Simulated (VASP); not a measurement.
All values below come from PBE GGA, VASP's PBE PAW potentials (set 64) (plane waves; VASP 6.6.1).

The input files of a VASP run:

### KPOINTS
```
Regular mesh
0
G
  1 1 1
0 0 0
```

INCAR:
```
ALGO=Fast
EDIFF=1E-5
EDIFFG=-0.03
ENCUT=400
GGA=PE
IBRION=2
ISIF=2
ISMEAR=0
ISYM=0
LASPH=.True.
LCHARG=.False.
LMAXMIX=4
LREAL=Auto
LWAVE=.False.
NELECT=270.0
NELM=100
NELMIN=4
NSW=60
PREC=Normal
SIGMA=0.05
SYSTEM=Sn28Se26
```

**POSCAR**
```
Sn28Se26
1.0
  0.0000000000   9.0755871008   9.0755871008
  9.0755871008   0.0000000000   9.0755871008
  9.0755871008   9.0755871008   0.0000000000
Sn Se
28 26
Cart
  0.0000000000   0.0000000000   0.0000000000
  3.0251926751   3.0251926751   0.0000000000
  6.0503944257   6.0503944257   0.0000000000
  3.0251926751   0.0000000000   3.0251926751
  6.0503853501   3.0251926751   3.0251926751
  9.0755871008   6.0503944257   3.0251926751
  6.0503944257   0.0000000000   6.0503944257
  9.0755871008   3.0251926751   6.0503944257
 12.1007888515   6.0503944257   6.0503944257
  0.0000000000   3.0251926751   3.0251926751
  3.0251926751   6.0503853501   3.0251926751
  6.0503944257   9.0755871008   3.0251926751
  3.0251926751   3.0251926751   6.0503853501
  6.0503853501   6.0503853501   6.0503853501
  9.0663935311   9.0727464420   9.0536241800
  9.0456104366   9.0382229087   6.0222147278
  6.0503944257   3.0251926751   9.0755871008
  9.0487233630   6.0287219237   9.0529616622
 12.1016782590   9.0345654471   9.0914330759
  0.0000000000   6.0503944257   6.0503944257
  3.0251926751   9.0755871008   6.0503944257
  6.0503944257  12.1007888515   6.0503944257
  3.0251926751   6.0503944257   9.0755871008
  6.0952459772   9.1146030497   9.1157556493
  9.0980673300  12.0957972786   9.0775383520
  6.0503944257   6.0503944257  12.1007888515
  9.1202934429   9.0910972792  12.1281154442
 12.1007888515  12.1007888515  12.1007888515
  3.0252017507   3.0252017507   3.0252017507
  6.0503944257   6.0503944257   3.0252017507
  9.0755871008   9.0755871008   3.0252017507
  6.0503944257   3.0252017507   6.0503944257
  9.0755871008   6.0503944257   6.0503944257
 12.1007797759   9.0755871008   6.0503944257
  9.0755871008   3.0252017507   9.0755871008
 12.1007797759   6.0503944257   9.0755871008
 15.1259724509   9.0755871008   9.0755871008
  3.0252017507   6.0503944257   6.0503944257
  6.0503944257   9.0755871008   6.0503944257
  9.0755871008  12.1007797759   6.0503944257
  6.0503944257   6.0503944257   9.0755871008
 12.1007797759  12.1007797759   9.0755871008
  9.0755871008   6.0503944257  12.1007797759
 12.1007797759   9.0755871008  12.1007797759
 15.1259724509  12.1007797759  12.1007797759
  3.0252017507   9.0755871008   9.0755871008
  6.0503944257  12.1007797759   9.0755871008
  9.0755871008  15.1259724509   9.0755871008
  6.0503944257   9.0755871008  12.1007797759
  9.0755871008  12.1007797759  12.1007797759
 12.1007797759  15.1259724509  12.1007797759
  9.0755871008   9.0755871008  15.1259724509
 12.1007797759  12.1007797759  15.1259724509
 15.1259724509  15.1259724509  15.1259724509
```

POTCAR, in this order: Sn Se (PBE.64 set). Program: vasp_gam.

The resulting files:

OUTCAR:
```
 ion  position               nearest neighbor table
   1  0.000  0.000  0.000-  31 3.03  35 3.03  37 3.03  46 3.03  48 3.03  52 3.03
   2  0.000  0.000  0.333-  35 3.03  46 3.03  36 3.03  47 3.03  53 3.03  29 3.03
   3  0.000  0.000  0.667-  37 3.03  48 3.03  30 3.03  47 3.03  36 3.03  54 3.03
   4  0.000  0.333  0.000-  31 3.03  46 3.03  34 3.03  49 3.03  51 3.03  29 3.03
   5  0.000  0.333  0.333-  29 3.03  47 3.03  49 3.03  50 3.03  32 3.03  30 3.03
   6  0.000  0.333  0.667-  30 3.03  31 3.03  48 3.03  51 3.03  50 3.03  33 3.03
   7  0.000  0.667  0.000-  37 3.03  52 3.03  32 3.03  49 3.03  34 3.03  54 3.03
   8  0.000  0.667  0.333-  32 3.03  35 3.03  52 3.03  53 3.03  33 3.03  50 3.03
   9  0.000  0.667  0.667-  54 3.03  36 3.03  34 3.03  33 3.03  53 3.03  51 3.03
  10  0.333  0.000  0.000-  31 3.03  35 3.03  40 3.03  43 3.03  45 3.03  29 3.03
  11  0.333  0.000  0.333-  29 3.03  36 3.03  43 3.03  44 3.03  30 3.03  38 3.03
  12  0.333  0.000  0.667-  30 3.03  31 3.03  37 3.03  45 3.03  44 3.03  39 3.03
  13  0.333  0.333  0.000-  29 3.03  34 3.03  40 3.03  42 3.03  32 3.03  38 3.03
  14  0.333  0.333  0.333-  30 3.03  32 3.03  38 3.03  33 3.03  39 3.03  41 3.03
  15  0.499  0.498  0.501-  24 2.97  25 3.02  16 3.03  19 3.04  18 3.04  27 3.08
  16  0.331  0.332  0.665-  33 2.99  39 3.00  31 3.00  15 3.03  34 3.06  40 3.06
  17  0.333  0.667  0.000-  32 3.03  35 3.03  37 3.03  45 3.03  42 3.03  41 3.03
  18  0.332  0.665  0.332-  41 3.00  33 3.00  35 3.00  15 3.04  43 3.05  36 3.05
  19  0.332  0.670  0.664-  36 2.98  44 3.01  37 3.02  15 3.04  34 3.04  42 3.07
  20  0.667  0.000  0.000-  48 3.03  52 3.03  43 3.03  38 3.03  40 3.03  54 3.03
  21  0.667  0.000  0.333-  38 3.03  46 3.03  52 3.03  53 3.03  44 3.03  39 3.03
  22  0.667  0.000  0.667-  54 3.03  47 3.03  40 3.03  39 3.03  53 3.03  45 3.03
  23  0.667  0.333  0.000-  38 3.03  46 3.03  48 3.03  51 3.03  42 3.03  41 3.03
  24  0.669  0.336  0.336-  15 2.97  49 2.99  47 2.99  41 3.06  39 3.07  46 3.07
  25  0.665  0.335  0.668-  42 3.00  15 3.02  50 3.02  40 3.03  48 3.03  47 3.05
  26  0.667  0.667  0.000-  54 3.03  49 3.03  43 3.03  41 3.03  51 3.03  45 3.03
  27  0.667  0.670  0.335-  44 2.98  52 3.00  50 3.01  43 3.04  49 3.07  15 3.08
  28  0.667  0.667  0.667-  45 3.03  51 3.03  53 3.03  50 3.03  44 3.03  42 3.03
  29  0.167  0.167  0.167-   5 3.03  11 3.03  13 3.03  10 3.03   4 3.03   2 3.03
  30  0.167  0.167  0.500-  14 3.03  12 3.03   6 3.03   3 3.03   5 3.03  11 3.03
  31  0.167  0.167  0.833-  16 3.00   6 3.03  10 3.03  12 3.03   4 3.03   1 3.03
  32  0.167  0.500  0.167-  14 3.03   8 3.03  17 3.03   7 3.03   5 3.03  13 3.03
  33  0.167  0.500  0.500-  16 2.99  18 3.00   9 3.03   6 3.03   8 3.03  14 3.03
  34  0.167  0.500  0.833-   9 3.03  13 3.03   4 3.03   7 3.03  19 3.04  16 3.06
  35  0.167  0.833  0.167-  18 3.00   8 3.03  10 3.03  17 3.03   2 3.03   1 3.03
  36  0.167  0.833  0.500-  19 2.98  11 3.03   9 3.03   3 3.03   2 3.03  18 3.05
  37  0.167  0.833  0.833-  19 3.02   7 3.03  12 3.03  17 3.03   3 3.03   1 3.03
  38  0.500  0.167  0.167-  14 3.03  21 3.03  23 3.03  20 3.03  11 3.03  13 3.03
  39  0.500  0.167  0.500-  16 3.00  12 3.03  21 3.03  22 3.03  14 3.03  24 3.07
...
```

### OSZICAR
```
       N       E                     dE             d eps       ncg     rms          rms(c)
DAV:   1     0.189339549378E+04    0.18934E+04   -0.98214E+04   328   0.116E+03
DAV:   2     0.894326769797E+02   -0.18040E+04   -0.17019E+04   464   0.213E+02
DAV:   3    -0.204089946923E+03   -0.29352E+03   -0.28622E+03   392   0.871E+01
DAV:   4    -0.221717172898E+03   -0.17627E+02   -0.17423E+02   424   0.203E+01
DAV:   5    -0.222435450248E+03   -0.71828E+00   -0.70895E+00   424   0.379E+00    0.190E+01
RMM:   6    -0.217175379969E+03    0.52601E+01   -0.11790E+01   330   0.421E+00    0.113E+01
RMM:   7    -0.217372091892E+03   -0.19671E+00   -0.13727E+01   330   0.404E+00    0.361E+00
RMM:   8    -0.217182757881E+03    0.18933E+00   -0.26533E+00   328   0.249E+00    0.103E+00
RMM:   9    -0.217164316153E+03    0.18442E-01   -0.44013E-01   352   0.961E-01    0.330E-01
RMM:  10    -0.217174156450E+03   -0.98403E-02   -0.11219E-01   395   0.372E-01    0.340E-01
RMM:  11    -0.217171015983E+03    0.31405E-02   -0.10428E-02   354   0.154E-01    0.240E-01
RMM:  12    -0.217171167086E+03   -0.15110E-03   -0.21686E-02   330   0.167E-01    0.124E-01
RMM:  13    -0.217170617038E+03    0.55005E-03   -0.36649E-03   342   0.853E-02    0.756E-02
RMM:  14    -0.217170230636E+03    0.38640E-03   -0.16883E-03   332   0.544E-02    0.294E-02
RMM:  15    -0.217170273860E+03   -0.43224E-04   -0.38238E-04   371   0.248E-02    0.107E-02
RMM:  16    -0.217170278847E+03   -0.49871E-05   -0.58240E-05   258   0.985E-03
   1 F= -.21717028E+03 E0= -.21717028E+03  d E =-.217170E+03
       N       E                     dE             d eps       ncg     rms          rms(c)
DAV:   1    -0.217221505149E+03   -0.51231E-01   -0.10397E+00   400   0.186E+00    0.431E-01
RMM:   2    -0.217226775086E+03   -0.52699E-02   -0.76669E-02   333   0.498E-01    0.835E-02
RMM:   3    -0.217228076944E+03   -0.13019E-02   -0.15802E-02   381   0.207E-01    0.116E-01
RMM:   4    -0.217228137298E+03   -0.60354E-04   -0.18926E-03   353   0.702E-02    0.590E-02
RMM:   5    -0.217228163690E+03   -0.26392E-04   -0.43046E-04   358   0.316E-02    0.161E-02
RMM:   6    -0.217228166676E+03   -0.29864E-05   -0.10204E-04   306   0.141E-02    0.639E-03
RMM:   7    -0.217228168549E+03   -0.18728E-05   -0.24009E-05   206   0.674E-03
   2 F= -.21722817E+03 E0= -.21722817E+03  d E =-.578897E-01
       N       E                     dE             d eps       ncg     rms          rms(c)
DAV:   1    -0.217249259450E+03   -0.21093E-01   -0.86410E+00   352   0.535E+00    0.125E+00
RMM:   2    -0.217290157729E+03   -0.40898E-01   -0.60715E-01   333   0.144E+00    0.245E-01
RMM:   3    -0.217300865228E+03   -0.10707E-01   -0.13255E-01   378   0.596E-01    0.344E-01
RMM:   4    -0.217301208720E+03   -0.34349E-03   -0.14893E-02   350   0.198E-01    0.193E-01
RMM:   5    -0.217301404414E+03   -0.19569E-03   -0.39899E-03   347   0.931E-02    0.472E-02
RMM:   6    -0.217301394807E+03    0.96070E-05   -0.92814E-04   376   0.405E-02    0.268E-02
RMM:   7    -0.217301399673E+03   -0.48656E-05   -0.42274E-04   345   0.235E-02    0.106E-02
RMM:   8    -0.217301398161E+03    0.15122E-05   -0.63953E-05   265   0.116E-02
   3 F= -.21730140E+03 E0= -.21730140E+03  d E =-.131119E+00
       N       E                     dE             d eps       ncg     rms          rms(c)
DAV:   1    -0.217317377462E+03   -0.15978E-01   -0.67788E-01   376   0.149E+00    0.322E-01
RMM:   2    -0.217320326203E+03   -0.29487E-02   -0.50316E-02   340   0.408E-01    0.952E-02
RMM:   3    -0.217321178776E+03   -0.85257E-03   -0.10667E-02   378   0.165E-01    0.106E-01
RMM:   4    -0.217321164473E+03    0.14303E-04   -0.99988E-04   351   0.543E-02    0.682E-02
RMM:   5    -0.217321188349E+03   -0.23876E-04   -0.43180E-04   341   0.298E-02    0.193E-02
RMM:   6    -0.217321167959E+03    0.20390E-04   -0.81697E-05   289   0.129E-02    0.146E-02
RMM:   7    -0.217321165298E+03    0.26612E-05   -0.12010E-04   294   0.990E-03    0.680E-03
RMM:   8    -0.217321163920E+03    0.13785E-05   -0.14937E-05   198   0.545E-03
   4 F= -.21732116E+03 E0= -.21732116E+03  d E =-.197658E-01
       N       E                     dE             d eps       ncg     rms          rms(c)
DAV:   1    -0.217324307173E+03   -0.31419E-02   -0.10184E+00   360   0.183E+00    0.398E-01
RMM:   2    -0.217328597542E+03   -0.42904E-02   -0.75224E-02   338   0.500E-01    0.115E-01
RMM:   3    -0.217329935971E+03   -0.13384E-02   -0.16751E-02   381   0.204E-01    0.132E-01
RMM:   4    -0.217329897898E+03    0.38073E-04   -0.14406E-03   346   0.663E-02    0.828E-02
RMM:   5    -0.217329944766E+03   -0.46868E-04   -0.72203E-04   343   0.376E-02    0.243E-02
RMM:   6    -0.217329910156E+03    0.34610E-04   -0.12337E-04   313   0.160E-02    0.192E-02
RMM:   7    -0.217329902386E+03    0.77700E-05   -0.22624E-04   317   0.136E-02    0.908E-03
RMM:   8    -0.217329899877E+03    0.25089E-05   -0.25894E-05   216   0.726E-03
   5 F= -.21732990E+03 E0= -.21732990E+03  d E =-.285017E-01
       N       E                     dE             d eps       ncg     rms          rms(c)
DAV:   1    -0.217330729252E+03   -0.82687E-03   -0.63736E-02   384   0.450E-01    0.113E-01
RMM:   2    -0.217331083079E+03   -0.35383E-03   -0.49745E-03   334   0.126E-01    0.245E-02
RMM:   3    -0.217331182292E+03   -0.99213E-04   -0.10868E-03   384   0.522E-02    0.314E-02
RMM:   4    -0.217331177383E+03    0.49089E-05   -0.10368E-04   296   0.171E-02    0.181E-02
RMM:   5    -0.217331179054E+03   -0.16714E-05   -0.59459E-05   266   0.107E-02
   6 F= -.21733118E+03 E0= -.21733118E+03  d E =-.127918E-02
```

### OUTCAR
```
------------------------ aborting loop because EDIFF is reached ----------------------------------------
  FORCE on cell =-STRESS in cart. coord.  units (eV):
  Direction    XX          YY          ZZ          XY          YZ          ZX
  --------------------------------------------------------------------------------------
  Total        8.1950433      8.2217547      8.2311918     -0.0052278      0.0007176     -0.0001406
  in kB        8.7822876      8.8109130      8.8210264     -0.0056024      0.0007691     -0.0001507
  external PRESSURE =       8.8047423 kB  Pullay stress =       0.0000000 kB
  volume of cell :     1495.04
      direct lattice vectors                 reciprocal lattice vectors
     0.000000000  9.075587101  9.075587101    -0.055092855  0.055092855  0.055092855
     9.075587101  0.000000000  9.075587101     0.055092855 -0.055092855  0.055092855
     9.075587101  9.075587101  0.000000000     0.055092855  0.055092855 -0.055092855
 POSITION                                       TOTAL-FORCE (eV/Angst)
 -----------------------------------------------------------------------------------
      0.00326      9.07268      9.07524         0.003310     -0.000591      0.002615
      2.99404     12.05889      9.07517        -0.001431      0.005024      0.005083
     15.16167      6.08852      9.07722         0.001939     -0.007487      0.000999
      2.99700      9.07404     12.06905        -0.005418     -0.001108      0.003132
      6.06896     12.08795     12.08827         0.007798     -0.004475     -0.001315
      9.07592     15.15933     12.06105         0.003544      0.002094      0.005687
     15.16004      9.07620      6.09257         0.009182     -0.003441     -0.005118
      9.07611     12.05843     15.16079         0.000488      0.004891     -0.000108
     12.08573      6.06393      6.06650        -0.006806     -0.002349      0.002087
      0.00330      2.99098      2.99079         0.003100     -0.009541     -0.002697
     12.08578      6.06260     12.08518        -0.000156      0.002869      0.000650
      6.09228      9.07737      2.99596        -0.000181      0.000850      0.001367
     12.08485     12.07970      6.06869         0.000263     -0.003255      0.001864
      6.06152      6.06651      6.06736         0.006822      0.000657      0.004962
      9.08168      9.07103      9.07206         0.003153     -0.000255      0.004281
      9.06934      9.06431      6.09481         0.010884      0.008165     -0.011139
      6.08873      2.99147      9.07714         0.002710     -0.002532      0.003337
      9.06643      6.08992      9.07033         0.014882     -0.006074      0.003192
     12.06448      9.06159      9.08076        -0.004276      0.012125      0.001589
      9.07334     15.15557      6.08320         0.001418      0.003581      0.001617
      2.99082      9.07291      6.09266         0.000083     -0.004560     -0.006937
      6.06596     12.08368      6.06798         0.005219     -0.001282      0.005257
     12.06508     15.15751      9.07521         0.001941      0.001286      0.002681
      6.10522      9.08683      9.09345        -0.011397     -0.013117     -0.011109
      9.08650     12.04783      9.07200        -0.010298      0.012625      0.002389
      6.06805      6.06757     12.08566         0.002274      0.002388      0.002192
      9.09057      9.07623     12.05255        -0.010679     -0.004644      0.016378
     12.08879     12.08622     12.08651        -0.000367     -0.008132     -0.000492
      3.02483      3.02596      3.02546         0.000043     -0.000644     -0.004022
      6.04784      6.04921      3.02600         0.001167      0.001906     -0.000433
      9.07173      9.07512      3.02422         0.016361      0.003866     -0.007062
      6.04807      3.02709      6.04838         0.001916      0.000767     -0.000562
      9.07405      6.01982      6.01888        -0.003045      0.003567      0.001876
     12.12682      9.07576      6.01933         0.004866      0.000425      0.001475
      9.07255      3.02650      9.07549         0.007448     -0.008313     -0.001692
     12.12730      6.01811      9.07500         0.004272      0.007701     -0.001148
     15.12373      9.07364      9.07165         0.012279      0.008789      0.011607
      3.02492      6.04990      6.04877        -0.002774      0.001607     -0.002318
      6.01921      9.07608      6.02241         0.001747      0.001578     -0.006310
      9.07510     12.12881      6.02026        -0.004329      0.005270      0.000695
      6.01814      6.02390      9.07538         0.004982     -0.004613     -0.002183
     12.13025     12.12887      9.07469        -0.003900      0.002599     -0.000866
      9.07476      6.02270     12.12889        -0.002999     -0.000741      0.000894
     12.13228      9.07585     12.12909        -0.007606      0.002797     -0.001078
     15.12389     12.10246     12.10034        -0.001104      0.000345     -0.002061
      3.02887      9.07797      9.07397        -0.015654     -0.008531      0.001074
      6.02227     12.13390      9.07506        -0.006931     -0.001413     -0.001017
      9.07703     15.12326      9.07585        -0.005474      0.006951     -0.006672
      6.02220      9.07609     12.13184        -0.003896      0.003637     -0.008401
      9.07526     12.13050     12.12760        -0.002593     -0.002691      0.002014
     12.10176     15.12624     12.10106        -0.006645      0.000153     -0.002700
      9.07651      9.07792     15.12362        -0.006452     -0.009233     -0.003669
     12.10196     12.10354     15.12363        -0.005108     -0.000712     -0.002169
     15.12507     15.12495     15.12364        -0.004573      0.001220      0.002285
 -----------------------------------------------------------------------------------
    total drift:                               -0.007574     -0.003200     -0.007652
  FREE ENERGIE OF THE ION-ELECTRON SYSTEM (eV)
  ---------------------------------------------------
  free  energy   TOTEN  =      -217.3311790543 eV

  energy  without entropy=     -217.3311790543  energy(sigma->0) =     -217.33117905

 reached required accuracy - stopping structural energy minimisation
```
(Selected blocks of OUTCAR.)

**CONTCAR**
```
Sn28Se26
   1.00000000000000
     0.0000000000000000    9.0755871008000000    9.0755871008000000
     9.0755871008000000    0.0000000000000000    9.0755871008000000
     9.0755871008000000    9.0755871008000000    0.0000000000000000
  Sn              Se
    28    26
Direct
     0.9996407732757009    0.0003206415648485    0.0000389420677955
     0.9993854244061640    0.0005682689004495    0.3293322412511908
     0.0002241912527119    0.9999551863826009    0.6706437313507499
     0.9997199489689426    0.3301163667456791    0.0001096658841447
     0.9975810199752253    0.3343738082494969    0.3343385867479859
     0.9996306582795204    0.3293251325993009    0.6707111455828039
     0.0004805827705969    0.6708335219247148    0.9995865887933206
     0.9995554644078206    0.6709465417487692    0.3291107293470754
     0.0024628100381042    0.6659792422975078    0.6656951207165449
     0.3293709749962714    0.0001712017341752    0.0001919899892295
     0.3339726510184096    0.9976414545788358    0.3340386807826830
     0.3295130211379038    0.0005988504782800    0.6706837454885990
     0.3340571937173860    0.3346251842914361    0.9969525704159677
     0.3345428347341657    0.3339937305629016    0.3338994674630296
     0.4992184376179457    0.5003926775850196    0.5002789993950009
     0.3355029449966819    0.3360581029957146    0.6632540988037499
     0.3294489631135714    0.6707226951103981    0.0001680423784194
     0.3357262221327690    0.6636948999232254    0.3352960272151623
     0.3348475399173264    0.6657222997201397    0.6636106805343744
     0.6702281953154703    0.0000529810104285    0.9996991750541242
     0.6707417875206589    0.0005821681016306    0.3289630726848091
     0.6658355903107800    0.0027685880749377    0.6656136184664729
     0.6703500732446677    0.3296079432752468    0.9997913309142786
     0.6652494312144849    0.3367191263275894    0.3359889606872542
     0.6629504675884909    0.3366544257417918    0.6645479431814239
     0.6658069530204035    0.6658599538291226    0.0027521306972609
     0.6632191181972517    0.6647995678854186    0.3368516214878982
     0.6657392710263556    0.6660217848998498    0.6659897193238387
     0.1667436060059090    0.1666186380289440    0.1666744479820401
     0.1667862826798943    0.1666354278316784    0.4997504624498952
     0.1667998931092080    0.1664256428921374    0.8331490193689344
     0.1667884517743182    0.4996569238400703    0.1667539851421689
     0.1633311613548087    0.4998637838621491    0.4999671502214332
     0.1635302324546501    0.4997137793448736    0.8364886437384542
     0.1669006707081076    0.8330888184182018    0.1665764921154784
     0.1633945687715907    0.8365407999250118    0.4997147560561114
     0.1664663748361673    0.8330996799487074    0.8333193273160913
     0.4998985859989273    0.1665898870088746    0.1667133935894078
     0.5002033570808377    0.1633805630790431    0.4998505352449447
     0.4999108422936308    0.1634358242894978    0.8365109911098931
     0.5003061538182022    0.4996711426015071    0.1634415614067276
     0.4998743987997980    0.5000269445875268    0.8365537505074496
     0.5000687077227237    0.8363613576101427    0.1635469619866606
     0.4998390458348071    0.8366137828710980    0.5001898024797220
     0.5001830207581351    0.8331012897977795    0.8333348009190248
     0.8331733059925251    0.1666486610014491    0.1670890834580878
     0.8366777416472104    0.1632638338677646    0.5003044849317231
     0.8331185018180803    0.1669103374997266    0.8332490162285510
     0.8366248658871747    0.5001302223757985    0.1634302775954825
     0.8364661030489845    0.4998221692893162    0.5001416148542545
     0.8333089350496956    0.5000548035853076    0.8333864462534259
     0.8332813315990922    0.8331255207394940    0.1669762148551122
     0.8332907899261025    0.8331166646958416    0.5003462192364381
     0.8331975268336251    0.8332111544685556    0.8333559342472968
```

The cell is charged, with a uniform compensating background. The supercell is sampled at Γ alone, which is coarse: total energies, pressure and levels can be off, energies of defects by several tenths of an eV.

The cell is a supercell with a defect, built from a database entry that may be metastable or hypothetical: Sn_Se, charge -2. The run is not spin-polarised, so no state with unpaired spins was tried.
